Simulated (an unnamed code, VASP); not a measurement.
# One calculation of RbW, two programs

The input INCAR:

```
ALGO = Normal ; EDIFF = 1E-7
ENCUT = 520 ; GGA = CA
ISIF = 2 ; ISMEAR = -1
LASPH = T ; LCHARG = T
LELF = T ; LREAL = F
LVHAR = T ; LWAVE = F
NBANDS = 18 ; NELM = 100
PREC = Accurate ; SIGMA = 0.0445
```

Contents of KPOINTS:

```
k-points
0
Gamma
  5 5 5
```

POSCAR

```
RbW
1.0
    0.0000000000      3.2183930000      3.2183930000
    3.2183930000      0.0000000000      3.2183930000
    3.2183930000      3.2183930000      0.0000000000
W Rb
1 1
Direct
    0.0000000000      0.0000000000      0.0000000000
    0.5000000000      0.5000000000      0.5000000000
```

Input for the unnamed code:

```yaml
crystal:
  lattice:
    - [0.0, 3.218393, 3.218393]
    - [3.218393, 0.0, 3.218393]
    - [3.218393, 3.218393, 0.0]
  atoms:
    - { symbol: W, position: [0.0, 0.0, 0.0] }
    - { symbol: Rb, position: [0.5, 0.5, 0.5] }
  symmetry: { tolerance: 0.0003 }
kpoints:
  mp_grid: { grid: [5, 5, 5], shift: [0, 0, 0] }
magnetization:
  spin_polarized: false
scf:
  occupations: { method: fermi_dirac, width: 0.0445 }
hamiltonian:
  pseudopotentials: { kind: paw }
  xc: lda
basis:
  ecutwfc: 420
output:
  forces: true
  stress: true
  eigenvalues: true
  write_density: true
  write_potential: true
  elf: true
  volumetric_format: npy
```

The cell was built by a generator and needn't be a form met in nature.

Alike in both runs: task single point; functional LDA; k mesh 5 × 5 × 5; occupations fermi-dirac, width 0.0445 eV; no spin polarisation.

|  | VASP | unnamed code |
| --- | --- | --- |
| version | VASP 6.6.1 | unnamed code |
| potentials or method | VASP PAW LDA potentials, release 64 (W_sv, Rb_sv) | PAW plane waves |
| plane-wave cutoff (eV) | 520 | 420 |
| valence electrons in the cell | 23 | 23 |

|  | VASP | unnamed code | unnamed code less VASP |
| --- | --- | --- | --- |
| gap on the k mesh at the Fermi level (eV) | none | none | - |
| pressure (GPa) | -2.2 | -2.2 | -0.05 |

A gap of «none» marks a metal or a gap that the smearing closes.

The runs have no spin-orbit coupling, so splittings on W are missing.
